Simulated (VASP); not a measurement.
These are SCAN meta-GGA, VASP's PBE PAW potentials (set 64) (plane waves; VASP 6.6.1) values and carry that method's errors.

VASP input:

KPOINTS:
```
kpoints
0
gamma
14 14 8
```

File KPOINTS_OPT:
```
k-points along high-symmetry lines
6
Line-mode
Reciprocal
  0.000000   0.000000   0.000000 ! GAMMA
 -0.000000   0.500000   0.000000 ! M

 -0.000000   0.500000   0.000000 ! M
 -0.333333   0.666667   0.000000 ! K

 -0.333333   0.666667   0.000000 ! K
  0.000000   0.000000   0.000000 ! GAMMA

  0.000000   0.000000   0.000000 ! GAMMA
  0.000000   0.000000   0.500000 ! A

  0.000000   0.000000   0.500000 ! A
 -0.000000   0.500000   0.500000 ! L

 -0.000000   0.500000   0.500000 ! L
 -0.333333   0.666667   0.500000 ! H

 -0.333333   0.666667   0.500000 ! H
  0.000000   0.000000   0.500000 ! A

 -0.000000   0.500000   0.500000 ! L
 -0.000000   0.500000   0.000000 ! M

 -0.333333   0.666667   0.500000 ! H
 -0.333333   0.666667   0.000000 ! K
```

**INCAR**
```
# general
SYSTEM   =  Lu
PREC     =  Accurate
ENCUT    =  520
LREAL    =  .FALSE.
LASPH    =  .TRUE.

# electronic loop
EDIFF    =  1E-7
NELM     =  100
ALGO     =  Normal
LMAXMIX  =  6
LMIXTAU  =  .TRUE.

# smearing
ISMEAR   =  -5

# functional
METAGGA  =  SCAN

# ions
ISIF     =  2

# output
LWAVE    =  .FALSE.
LCHARG   =  .FALSE.
LORBIT   =  11
NEDOS    =  601
```

File POSCAR:
```
Lu
1
    1.7329340421    -3.0015298913     0.0000000000
    1.7329340421     3.0015298913    -0.0000000000
    0.0000000000     0.0000000000     5.3757031904
Lu
2
Direct
  0.3333330000   0.6666670000   0.2500000000
  0.6666670000   0.3333330000   0.7500000000
```

POTCAR, in this order: Lu_3 (PBE.64 set), which keeps the filled 4f shell frozen in a core made with PBE, so the SCAN energy and cell also carry the error of that core. The total energy is counted from the potential's own reference atom and is no cohesive energy. Program: vasp_std.

Q: Predict the energy per atom (σ→0), band gap (over mesh and band path).

A: 
| Quantity | Value |
|---|---|
| energy per atom (σ→0) | -55.358 eV/atom |
| band gap (over mesh and band path) | none (metal, semimetal or under 0.01 eV) |

### OSZICAR
```
...
DAV:  17    -0.110717006087E+03    0.57123E-05   -0.86620E-06  5120   0.446E-02    0.201E-02
DAV:  18    -0.110716923788E+03    0.82299E-04   -0.72887E-05  4832   0.106E-01    0.787E-03
DAV:  19    -0.110716909087E+03    0.14700E-04   -0.44249E-05  4845   0.965E-02    0.470E-03
DAV:  20    -0.110716902159E+03    0.69287E-05   -0.12239E-06  4612   0.172E-02    0.360E-03
DAV:  21    -0.110716910910E+03   -0.87515E-05   -0.20479E-07  3268   0.824E-03    0.164E-03
DAV:  22    -0.110716910987E+03   -0.77155E-07   -0.51996E-07  3843   0.123E-02
   1 F= -.11071691E+03 E0= -.11071691E+03  d E =0.000000E+00
       N       E                     dE             ncg
```

The compound is Lu in the hcp structure. It was relaxed first, which changed the volume by -5 %.
